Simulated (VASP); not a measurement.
Energy against volume of Sn (diamond). Level of theory: PW91 GGA, VASP's PBE PAW potentials (set 64) (plane waves; VASP). Run with 520 eV cut-off, 10×10×10 Γ-centred mesh, first-order Methfessel-Paxton smearing of 0.10 eV, potentials Sn_d.

```json
[
 {"V (Å³/atom)": "34.533", "E (eV/atom)": "-3.86142"},
 {"V (Å³/atom)": "35.635", "E (eV/atom)": "-3.87433"},
 {"V (Å³/atom)": "36.738", "E (eV/atom)": "-3.87850"},
 {"V (Å³/atom)": "37.840", "E (eV/atom)": "-3.87528"}
]
```

Q: Fit these four points and predict the energy of the run at 38.942 Å³/atom.

A: A cubic in V^(−2/3), the third-order Birch-Murnaghan form, passes through the four points with V0 = 36.78 Å³/atom and B0 = 36 GPa, and gives -3.8658 eV/atom there. The run gave -3.8657 eV/atom, +0.1 meV/atom from the fit; all five points give B0 = 36 GPa.

The compound is Sn in the diamond structure, grey tin, stable below 13 °C. It was relaxed first, which changed the volume by +8 %.
